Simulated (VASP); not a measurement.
Method: PBE GGA, VASP's PBE PAW potentials (set 64) (plane waves; VASP).

VASP input:

KPOINTS:
```
Automatic mesh
0
gamma
11 11 6
```

### POSCAR
```
Gd
1
    1.7791390000    -3.1852460000     0.0000000000
    1.7791390000     3.1852460000     0.0000000000
    0.0000000000     0.0000000000     5.6523990000
Gd
2
Direct
  0.3333330000   0.6666670000   0.2500000000
  0.6786830000   0.3453490000   0.7500000000
```

**INCAR**
```
! general
SYSTEM  = Gd
PREC    = Accurate
ENCUT   = 400
LREAL   = F
LASPH   = T

! electronic loop
EDIFF   = 1E-6
NELM    = 100
ALGO    = Damped
LMAXMIX = 6

! smearing
ISMEAR  = 1
SIGMA   = 0.1

! functional
GGA     = PE

! ions
ISIF    = 2

! output
LWAVE   = F
LCHARG  = F
```

POTCAR, in this order: Gd_3 (PBE.64 set). Program: vasp_std.

The resulting files:

File OSZICAR:
```
       N       E                     dE             d eps       ncg     rms           ort
DAV:   1     0.620346229223E+02    0.62035E+02   -0.73288E+03  3172   0.105E+03
DAV:   2    -0.107229477861E+01   -0.63107E+02   -0.61858E+02  3172   0.272E+02
DAV:   3    -0.700143540468E+01   -0.59291E+01   -0.57336E+01  3172   0.622E+01
DAV:   4    -0.819163029229E+01   -0.11902E+01   -0.11410E+01  3172   0.220E+01
DAV:   5    -0.865316617787E+01   -0.46154E+00   -0.43626E+00  3172   0.990E+00
SDA:   6    -0.865236234057E+01    0.80384E-03   -0.19421E+00  3172   0.486E+00   0.000E+00
DMP:   7    -0.880949704012E+01   -0.15713E+00   -0.13656E+00  3172   0.228E+00   0.298E+00
DMP:   8    -0.891514313994E+01   -0.10565E+00   -0.72687E-01  3172   0.113E+00   0.179E+00
DMP:   9    -0.897609191940E+01   -0.60949E-01   -0.51183E-01  3172   0.839E-01   0.115E+00
DMP:  10    -0.902559150075E+01   -0.49500E-01   -0.45074E-01  3172   0.694E-01   0.113E+00
DMP:  11    -0.906745544413E+01   -0.41864E-01   -0.32433E-01  3172   0.459E-01   0.920E-01
DMP:  12    -0.909762408098E+01   -0.30169E-01   -0.22042E-01  3172   0.298E-01   0.663E-01
DMP:  13    -0.911783475922E+01   -0.20211E-01   -0.14070E-01  3172   0.185E-01   0.438E-01
DMP:  14    -0.913061140953E+01   -0.12777E-01   -0.86811E-02  3172   0.110E-01   0.280E-01
DMP:  15    -0.914025120672E+01   -0.96398E-02   -0.73705E-02  3172   0.908E-02   0.245E-01
DMP:  16    -0.914610786625E+01   -0.58567E-02   -0.30581E-02  3172   0.367E-02   0.104E-01
DMP:  17    -0.914873669193E+01   -0.26288E-02   -0.15507E-02  3172   0.183E-02   0.535E-02
DMP:  18    -0.915009320673E+01   -0.13565E-02   -0.78886E-03  3172   0.925E-03   0.274E-02
DMP:  19    -0.915078182822E+01   -0.68862E-03   -0.39897E-03  3172   0.466E-03   0.139E-02
DMP:  20    -0.915112984016E+01   -0.34801E-03   -0.20091E-03  3172   0.235E-03   0.700E-03
DMP:  21    -0.915130436050E+01   -0.17452E-03   -0.10052E-03  3172   0.118E-03   0.350E-03
DMP:  22    -0.915139168193E+01   -0.87321E-04   -0.50808E-04  3172   0.600E-04   0.175E-03
DMP:  23    -0.915143616169E+01   -0.44480E-04   -0.26820E-04  3172   0.325E-04   0.905E-04
DMP:  24    -0.915146000807E+01   -0.23846E-04   -0.15263E-04  3172   0.191E-04   0.498E-04
DMP:  25    -0.915147385880E+01   -0.13851E-04   -0.95736E-05  3172   0.125E-04   0.299E-04
DMP:  26    -0.915148272887E+01   -0.88701E-05   -0.68078E-05  3172   0.947E-05   0.198E-04
DMP:  27    -0.915148913995E+01   -0.64111E-05   -0.52593E-05  3172   0.754E-05   0.147E-04
DMP:  28    -0.915149413568E+01   -0.49957E-05   -0.42978E-05  3172   0.631E-05   0.116E-04
DMP:  29    -0.915149820623E+01   -0.40706E-05   -0.36428E-05  3172   0.549E-05   0.948E-05
DMP:  30    -0.915150158448E+01   -0.33782E-05   -0.31567E-05  3172   0.495E-05   0.769E-05
DMP:  31    -0.915150438323E+01   -0.27988E-05   -0.27383E-05  3172   0.454E-05   0.604E-05
DMP:  32    -0.915150670445E+01   -0.23212E-05   -0.22470E-05  3172   0.382E-05   0.470E-05
DMP:  33    -0.915150860484E+01   -0.19004E-05   -0.16766E-05  3172   0.272E-05   0.385E-05
DMP:  34    -0.915151009882E+01   -0.14940E-05   -0.11963E-05  3172   0.175E-05   0.324E-05
DMP:  35    -0.915151120476E+01   -0.11059E-05   -0.87176E-06  3172   0.122E-05   0.251E-05
DMP:  36    -0.915151200387E+01   -0.79910E-06   -0.62100E-06  3172   0.866E-06   0.180E-05
   1 F= -.91515120E+01 E0= -.91514278E+01  d E =-.252691E-03
```

**OUTCAR**
```
------------------------ aborting loop because EDIFF is reached ----------------------------------------
  FORCE on cell =-STRESS in cart. coord.  units (eV):
  Direction    XX          YY          ZZ          XY          YZ          ZX
  --------------------------------------------------------------------------------------
  Total        0.8427340      0.0349108      0.5479506     -0.0550318      0.0000000      0.0000000
  in kB       21.0758652      0.8730813     13.7036531     -1.3762870      0.0000000      0.0000000
  external PRESSURE =      11.8841999 kB  Pullay stress =       0.0000000 kB
  volume of cell :       64.06
      direct lattice vectors                 reciprocal lattice vectors
     1.779139000 -3.185246000  0.000000000     0.281034815 -0.156973747  0.000000000
     1.779139000  3.185246000  0.000000000     0.281034815  0.156973747  0.000000000
     0.000000000  0.000000000  5.652399000     0.000000000  0.000000000  0.176916032
 POSITION                                       TOTAL-FORCE (eV/Angst)
 -----------------------------------------------------------------------------------
      1.77914      1.06175      1.41310         0.039046     -0.040352     -0.000000
      1.82190     -1.06175      4.23930        -0.039046      0.040352      0.000000
 -----------------------------------------------------------------------------------
    total drift:                               -0.000002     -0.000000     -0.000000
  FREE ENERGIE OF THE ION-ELECTRON SYSTEM (eV)
  ---------------------------------------------------
  free  energy   TOTEN  =        -9.1515120039 eV

  energy  without entropy=       -9.1512593128  energy(sigma->0) =       -9.15142777
```
(Selected blocks of OUTCAR.)

The 4f electrons are frozen in the core of the lanthanide potential, so 4f levels and their magnetism are missing. The run is not spin-polarised, though Gd metal is ferromagnetic at low temperature.

The crystal is Gd in a distorted hcp structure: the lattice is strained away from hexagonal symmetry, and atoms are displaced from their ideal sites. Neither was relaxed, so forces and an uneven stress remain. The run is one of a series of settings (ALGO = Damped against the base run), some of them coarse on purpose.
